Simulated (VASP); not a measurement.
These are HSE06 screened hybrid (exact exchange on a k-mesh reduced by 3x3x1), VASP's PBE PAW potentials (set 64) (plane waves; VASP) values and carry that method's errors.

The input files of a VASP run:

**KPOINTS**
```
kpoints
0
Gamma
  12 12 1
```

File POSCAR:
```
MoSe2, 2 layers
1
    3.2863009334    -0.0000000000     0.0000000000
   -1.6431504667     2.8460205113    -0.0000000000
    0.0000000000     0.0000000000    25.8590558872
Mo Se
2 4
Direct
  0.6666670000   0.3333330000   0.3747346578
  0.3333330000   0.6666670000   0.6252653422
  0.3333330000   0.6666670000   0.4394780946
  0.3333330000   0.6666670000   0.3100003307
  0.6666670000   0.3333330000   0.6899996693
  0.6666670000   0.3333330000   0.5605219054
```

INCAR:
```
AEXX=0.25
ALGO=Normal
EDIFF=1E-5
ENCUT=400
GGA=PE
HFSCREEN=0.2
ISIF=0
ISMEAR=0
ISYM=3
LASPH=.True.
LCHARG=.False.
LHFCALC=.True.
LMAXMIX=4
LREAL=.False.
LVHAR=.True.
LWAVE=.False.
NELM=50
NELMIN=4
NKREDX=3
NKREDY=3
PREC=Normal
PRECFOCK=Fast
SIGMA=0.05
SYMPREC=1E-4
SYSTEM=MoSe2, 2 layers
```

POTCAR, in this order: Mo Se (PBE.64 set). Program: vasp_std. Read from the step before: WAVECAR.

What VASP printed:

**OSZICAR**
```
       N       E                     dE             d eps       ncg     rms          rms(c)
DAV:   1    -0.479133430782E+02   -0.47913E+02   -0.17407E+00   900   0.972E+00    0.424E+00
DAV:   2    -0.478678519529E+02    0.45491E-01   -0.17665E-01   906   0.272E+00    0.229E+00
DAV:   3    -0.478750655034E+02   -0.72136E-02   -0.50954E-02  1078   0.116E+00    0.117E+00
DAV:   4    -0.478698892617E+02    0.51762E-02   -0.15952E-02   958   0.755E-01    0.649E-01
DAV:   5    -0.478706803815E+02   -0.79112E-03   -0.48603E-03  1036   0.325E-01    0.354E-01
DAV:   6    -0.478703020379E+02    0.37834E-03   -0.15039E-03  1086   0.250E-01    0.181E-01
DAV:   7    -0.478703787711E+02   -0.76733E-04   -0.23767E-04  1164   0.818E-02    0.845E-02
DAV:   8    -0.478703556973E+02    0.23074E-04   -0.12441E-04  1040   0.643E-02    0.439E-02
DAV:   9    -0.478703657587E+02   -0.10061E-04   -0.16738E-05   646   0.232E-02    0.248E-02
DAV:  10    -0.478703678203E+02   -0.20616E-05   -0.61481E-06   592   0.188E-02
   1 F= -.47870368E+02 E0= -.47870368E+02  d E =-.461704E-13
```

File OUTCAR:
```
------------------------ aborting loop because EDIFF is reached ----------------------------------------
  volume of cell :      241.86
      direct lattice vectors                 reciprocal lattice vectors
     3.286300933  0.000000000  0.000000000     0.304293496  0.175683906  0.000000000
    -1.643150467  2.846020511  0.000000000     0.000000000  0.351367812  0.000000000
     0.000000000  0.000000000 25.859055887     0.000000000  0.000000000  0.038671172
  FREE ENERGIE OF THE ION-ELECTRON SYSTEM (eV)
  ---------------------------------------------------
  free  energy   TOTEN  =       -47.8703678203 eV

  energy  without entropy=      -47.8703678203  energy(sigma->0) =      -47.87036782

  exchange ACFDT corr.  =         0.00000000  see jH, gK, PRB 81, 115126
```
(Selected blocks of OUTCAR.)

Exact exchange is summed on a reduced mesh (NKRED).

The cell is a sheet with vacuum, built from MoSe2 (2H layered). The cell's shape comes from a PBE relaxation.
